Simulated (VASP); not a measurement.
**TiCrS2 (space group P-3m1): computed properties**

All values below come from PBEsol GGA, VASP's PBE PAW potentials (set 64) (plane waves; VASP).

```json
{
  "space_group": "P-3m1 (164)",
  "cell": "a = b = 3.274 Å, c = 5.950 Å, α = β = 90.00°, γ = 120.00°",
  "volume_per_atom": "13.81 Å³/atom",
  "band gap (over mesh and band path)": "none (metal, semimetal or under 0.01 eV)",
  "cell_moment": "0.00 μB",
  "band_gap_with_spin_orbit_coupling": "none (metallic)",
  "density": "4.93 g/cm³"
}
```

```cif
data_CrS2Ti
_chemical_formula_sum 'Ti1 Cr1 S2'
_space_group_name_H-M_alt 'P 1'
_space_group_IT_number 1
_cell_length_a 3.27370
_cell_length_b 3.27370
_cell_length_c 5.95003
_cell_angle_alpha 90.000
_cell_angle_beta 90.000
_cell_angle_gamma 120.000
loop_
_space_group_symop_operation_xyz
  'x, y, z'
loop_
_atom_site_label
_atom_site_type_symbol
_atom_site_fract_x
_atom_site_fract_y
_atom_site_fract_z
_atom_site_occupancy
Ti1 Ti 0.00000 0.00000 0.00000 1
Cr1 Cr 0.00000 0.00000 0.50000 1
S1 S 0.33333 0.66667 0.26234 1
S2 S 0.66667 0.33333 0.73766 1
```

The run started with a moment of 2.3 μB on Cr and ended non-magnetic, with no moment on any site. The cell, volume and metallic character belong to that state. With one Cr atom per cell, antiferromagnetic orders between Cr atoms weren't tried, so a magnetic ground state isn't ruled out.

The structure comes from a computed database's TiCrS2 entry (P-3m1); how it stands against other phases isn't given here. It was relaxed first, which changed the volume by -9 %. Symmetry was kept, so distortions that lower it aren't found.
